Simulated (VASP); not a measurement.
# AsRu (Fm-3m) in VASP: notebook, part 2 of 2

VASP 6.6.1. The steps go on from the part before.

### Step 3. Single point, PBE

INCAR

```
SYSTEM = AsRu
  PREC = Accurate
  ENCUT = 500
  EDIFF = 1E-6
  ISMEAR = -1
  SIGMA = 0.005
  LREAL = .FALSE.
  LASPH = .TRUE.
  NELM = 120
  ALGO = Normal
  ISIF = 2
  LWAVE = .FALSE.
  LCHARG = .FALSE.
  GGA = PE
  NBANDS = 16
  ISYM = 0
  GGA_COMPAT = .FALSE.
```

KPOINTS

```
Automatic mesh
0
Gamma
  6 6 6
  0.5 0.5 0.5
```

POSCAR

```
AsRu
1.0
    0.0000000000      2.6509770000      2.6509770000
    2.6509770000      0.0000000000      2.6509770000
    2.6509770000      2.6509770000      0.0000000000
Ru As
1 1
Direct
    0.0000000000      0.0000000000      0.0000000000
    0.5000000000      0.5000000000      0.5000000000
```

Potentials or basis: VASP PAW PBE potentials, release 64 (Ru_pv, As).

On the command line:

```
$ cat potpaw_PBE.64/Ru_pv/POTCAR potpaw_PBE.64/As/POTCAR > POTCAR
$ mpirun -np 1 vasp_std > vasp.out
```

OUTCAR:

```text
SYSTEM = AsRu
   PREC = Accurate
   ENCUT = 500
   EDIFF = 1E-6
   ISMEAR = -1
   LREAL = .FALSE.
   LASPH = .TRUE.
   NELM = 120
   ISIF = 2
   GGA = PE
   ISYM = 0

 ion  position               nearest neighbor table
   1  0.000  0.000  0.000-   2 2.65   2 2.65   2 2.65   2 2.65   2 2.65   2 2.65
   2  0.500  0.500  0.500-   1 2.65   1 2.65   1 2.65   1 2.65   1 2.65   1 2.65

IMPORTANT INFORMATION: All symmetrisations will be switched off!
NOSYMM: (Re-)initialisation of all symmetry stuff for point group C_1.

----------------------------------------------------------------------------------------

                                     Primitive cell

  volume of cell :      37.2604

  direct lattice vectors                    reciprocal lattice vectors
     0.000000000  2.650977000  2.650977000    -0.188609709  0.188609709  0.188609709
     2.650977000  0.000000000  2.650977000     0.188609709 -0.188609709  0.188609709
     2.650977000  2.650977000  0.000000000     0.188609709  0.188609709 -0.188609709

  length of vectors
     3.749047627  3.749047627  3.749047627     0.326681598  0.326681598  0.326681598

  position of ions in fractional coordinates (direct lattice)
     0.000000000  0.000000000  0.000000000
     0.500000000  0.500000000  0.500000000

  ion indices of the primitive-cell ions
   primitive index   ion index
                 1           1
                 2           2

----------------------------------------------------------------------------------------

 KPOINTS: Automatic mesh

Automatic generation of k-mesh.
 Grid dimensions read from file:
 generate k-points for:    6    6    6

 Generating k-lattice:

  Cartesian coordinates                     Fractional coordinates (reciprocal lattice)
    -0.031434951  0.031434951  0.031434951     0.166666667  0.000000000  0.000000000
     0.031434951 -0.031434951  0.031434951     0.000000000  0.166666667  0.000000000
     0.031434951  0.031434951 -0.031434951     0.000000000  0.000000000  0.166666667

  Length of vectors
     0.054446933  0.054446933  0.054446933

  Shift w.r.t. Gamma in fractional coordinates (k-lattice)
     0.500000000  0.500000000  0.500000000

 Subroutine IBZKPT returns following result:
 ===========================================

 Found    432 irreducible k-points:

 Following reciprocal coordinates:
            Coordinates               Weight
  0.083333  0.083333  0.083333      2.000000
  0.083333  0.000000  0.000000      2.000000
  0.000000  0.000000 -0.083333      2.000000
  0.000000  0.083333  0.000000      2.000000
  0.250000  0.083333  0.083333      2.000000
  0.083333  0.250000  0.083333      2.000000
[... 16 lines left out ...]
  0.000000  0.333333 -0.083333      2.000000
  0.333333  0.000000 -0.083333      2.000000
 [... further k-points ...]
   k-points           NKPTS =    432   k-points in BZ     NKDIM =    432   number of bands    NBANDS=     16
   number of dos      NEDOS =    301   number of ions     NIONS =      2
   total plane-waves  NPLWV =  21952
   dimension x,y,z NGX =    28 NGY =   28 NGZ =   28
   dimension x,y,z NGXF=    56 NGYF=   56 NGZF=   56
   ions per type =               1   1
   NGX,Y,Z   is equivalent  to a cutoff of  12.42, 12.42, 12.42 a.u.
   NGXF,Y,Z  is equivalent  to a cutoff of  24.83, 24.83, 24.83 a.u.
 SYSTEM =  AsRu
   PREC   = accura    normal or accurate (medium, high low for compatibility)
   ISTART =      0    job   : 0-new  1-cont  2-samecut
   ICHARG =      2    charge: 1-file 2-atom 10-const
   ISPIN  =      1    spin polarized calculation?
   LNONCOLLINEAR =      F non collinear calculations
   LSORBIT =      F    spin-orbit coupling
   LASPH  =      T    aspherical Exc in radial PAW
   ENCUT  =  500.0 eV  36.75 Ry    6.06 a.u.   6.84  6.84  6.84*2*pi/ulx,y,z
   NELM   =    120;   NELMIN=  2; NELMDL= -5     # of ELM steps
   EDIFF  = 0.1E-05   stopping-criterion for ELM
   LREAL  =      F    real-space projection
   EDIFFG = 0.1E-04   stopping-criterion for IOM
   NSW    =      0    number of steps for IOM
   IBRION =     -1    ionic relax: 0-MD 1-quasi-New 2-CG
   NFREE  =      0    steps in history (QN), initial steepest desc. (CG)
   ISIF   =      2    stress and relaxation
   ISYM   =      0    0-nonsym 1-usesym 2-fastsym
   POTIM  = 0.5000    time-step for ionic-motion
   TEBEG  =    0.0;   TEEND  =   0.0 temperature during run
   PSTRESS=    0.0 pullay stress
   NELECT =      19.0000    total number of electrons
   NUPDOWN=      -1.0000    fix difference up-down
   EMIN   =  10.00;   EMAX   =-10.00  energy-range for DOS
   EFERMI =   0.00;   METHOD = LEGACY
   ISMEAR =    -1;   SIGMA  =   0.01  broadening in eV -4-tet -1-fermi 0-gaus
   EFERMI_NEDOS =   21; number of points for ismear=-14 and -15
   IALGO  =     38    algorithm
   IMIX   =      4    mixing-type and parameters
     AMIX     =   0.40;   BMIX     =  1.00
     AMIX_MAG =   1.60;   BMIX_MAG =  1.00
  volume/ion in A,a.u.               =      18.63       125.72
  Fermi-wavevector in a.u.,A,eV,Ry     =   1.307907  2.471585 23.274395  1.710620
  Thomas-Fermi vector in A             =   2.438610
   LORBIT       =      0    0 simple, 1 ext, 2 COOP (PROOUT), +10 PAW based schemes
   GGA     = PE    functional components
   LHFCALC =     F    Hartree Fock is set to
   AEXX    =    0.0000 exact exchange contribution
   IVDW    =     0    specifies the selected vdW correction
   LEPSILON=     F    determine dielectric tensor
   LRPA    =     F    only Hartree local field effects (RPA)
 non-spin polarized calculation
  energy-cutoff  :      500.00
  volume of cell :       37.26
 maximum number of plane-waves:       958
   NGX = 13   NGY = 13   NGZ = 13

 number of electron      19.0000005 magnetization

 Free energy of the ion-electron system (eV)
  ---------------------------------------------------
  ext. energy  EPLUGINS =         0.00000000
  ---------------------------------------------------
  free energy    TOTEN  =       -12.95542574 eV

  energy without entropy =      -12.95461389  energy(sigma->0) =      -12.95501982

 E-fermi :   7.2218     XC(G=0): -11.3842

 val. band max:        7.2135412560   @ k =   0.0000   0.4167   0.0000
 cond. band min:       7.2257899400   @ k =  -0.1667   0.0000  -0.4167
 fundamental gap:      0.0122486840
 Fermi energy:         7.2217718165

 k-point     1 :       0.0833    0.0833    0.0833
  band No.  band energies     occupation
      1     -34.9266      2.00000
      2     -34.9247      2.00000
      3     -34.9247      2.00000
      4      -5.3751      2.00000
      5       5.2307      2.00000
      6       5.2551      2.00000
[... 8 lines left out ...]
     15      18.7964      0.00000
     16      18.7964      0.00000

 k-point     2 :       0.0833    0.0000    0.0000
  band No.  band energies     occupation
      1     -34.9266      2.00000
      2     -34.9247      2.00000
      3     -34.9247      2.00000
      4      -5.3751      2.00000
      5       5.2307      2.00000
      6       5.2551      2.00000
[... 8 lines left out ...]
     15      18.7964      0.00000
     16      18.7964      0.00000

 k-point     3 :       0.0000    0.0000   -0.0833
  band No.  band energies     occupation
      1     -34.9266      2.00000
      2     -34.9247      2.00000
      3     -34.9247      2.00000
      4      -5.3751      2.00000
      5       5.2307      2.00000
      6       5.2551      2.00000
[... 8 lines left out ...]
     15      18.7964      0.00000
     16      18.7964      0.00000
[... 362 lines left out ...]
 k-point    23 :       0.0000    0.3333   -0.0833
  band No.  band energies     occupation
      1     -34.9495      2.00000
      2     -34.9291      2.00000
      3     -34.9267      2.00000
      4      -4.0043      2.00000
      5       2.0558      2.00000
      6       3.5686      2.00000
[... 8 lines left out ...]
     15      15.5254      0.00000
     16      18.5001      0.00000

 k-point    24 :       0.3333    0.0000   -0.0833
  band No.  band energies     occupation
      1     -34.9495      2.00000
      2     -34.9291      2.00000
      3     -34.9267      2.00000
      4      -4.0043      2.00000
      5       2.0559      2.00000
      6       3.5686      2.00000
[... 8 lines left out ...]
     15      15.5254      0.00000
     16      18.5001      0.00000

 [... further k-points ...]

------------------------ aborting loop because EDIFF is reached ----------------------------------------

  FORCE on cell =-STRESS in cart. coord.  units (eV):
  Direction    XX          YY          ZZ          XY          YZ          ZX
  --------------------------------------------------------------------------------------
  -------------------------------------------------------------------------------------
  Total       -3.6702619     -3.6702543     -3.6702541     -0.0000012     -0.0000001      0.0000018
  in kB     -157.8191738   -157.8188468   -157.8188359     -0.0000537     -0.0000032      0.0000756
  external PRESSURE =    -157.8189522 kB  Pullay stress =       0.0000000 kB

 VOLUME and BASIS-vectors are now :
 -----------------------------------------------------------------------------
  energy-cutoff  :      500.00
  volume of cell :       37.26
      direct lattice vectors                 reciprocal lattice vectors
     0.000000000  2.650977000  2.650977000    -0.188609709  0.188609709  0.188609709
     2.650977000  0.000000000  2.650977000     0.188609709 -0.188609709  0.188609709
     2.650977000  2.650977000  0.000000000     0.188609709  0.188609709 -0.188609709

 POSITION                                       TOTAL-FORCE (eV/Angst)
 -----------------------------------------------------------------------------------
      0.00000      0.00000      0.00000         0.000000     -0.000000      0.000001
      2.65098      2.65098      2.65098        -0.000000      0.000000     -0.000001
 -----------------------------------------------------------------------------------
    total drift:                                0.000000     -0.000000      0.000001

  FREE ENERGIE OF THE ION-ELECTRON SYSTEM (eV)
  ---------------------------------------------------
  free  energy   TOTEN  =       -12.9554257436 eV

  energy  without entropy=      -12.9546138915  energy(sigma->0) =      -12.95501982
```

OSZICAR:

```text
N       E                     dE             d eps       ncg     rms          rms(c)
DAV:   1     0.125551097605E+03    0.12555E+03   -0.99952E+03 14176   0.105E+03
DAV:   2    -0.106373316599E+02   -0.13619E+03   -0.13246E+03 16440   0.293E+02
DAV:   3    -0.132001027913E+02   -0.25628E+01   -0.25402E+01 17464   0.417E+01
DAV:   4    -0.132186091205E+02   -0.18506E-01   -0.18497E-01 17544   0.348E+00
DAV:   5    -0.132189181754E+02   -0.30905E-03   -0.30903E-03 18400   0.338E-01    0.785E+00
DAV:   6    -0.131031411323E+02    0.11578E+00   -0.14533E+00 14248   0.124E+01    0.357E+00
DAV:   7    -0.129588777122E+02    0.14426E+00   -0.30226E-01 13960   0.601E+00    0.250E+00
DAV:   8    -0.129564966165E+02    0.23811E-02   -0.39061E-02 15072   0.125E+00    0.384E-01
DAV:   9    -0.129556399471E+02    0.85667E-03   -0.12665E-03 18104   0.276E-01    0.249E-01
DAV:  10    -0.129554305769E+02    0.20937E-03   -0.10393E-03 14584   0.202E-01    0.284E-02
DAV:  11    -0.129554277018E+02    0.28751E-05   -0.51419E-05 19136   0.614E-02    0.906E-03
DAV:  12    -0.129554260055E+02    0.16963E-05   -0.19825E-06 13832   0.121E-02    0.199E-03
DAV:  13    -0.129554257436E+02    0.26183E-06   -0.34876E-07 10656   0.569E-03
   1 F= -.12955426E+02 E0= -.12955020E+02  d E =-.811852E-03
```

stdout:

```text
POSCAR found type information on POSCAR RuAs
 POSCAR found :  2 types and       2 ions
 scaLAPACK will be used
 LDA part: xc-table for (Slater+PW92), standard interpolation
 POSCAR, INCAR and KPOINTS ok, starting setup
 FFT: planning ... GRIDC
 FFT: planning ... GRID_SOFT
 FFT: planning ... GRID
 WAVECAR not read
 entering main loop
```

It took 7.3 min on 1 thread of Intel Xeon 8481C, shared host; peak memory 0.36 GiB.

What came out:

```yaml
Free_energy: -12.9554 eV
Pressure: -15.8 GPa
Band_gap_on_the_k_mesh: zero (an odd number of electrons rules out a gap without spin polarisation)
```

Caveat: the cell stands under tension; an odd number of electrons without spin polarisation forces a metal; a magnetic or distorted state may lie lower.

The gap in the log of VASP goes by the Fermi energy; the results here count the filled bands.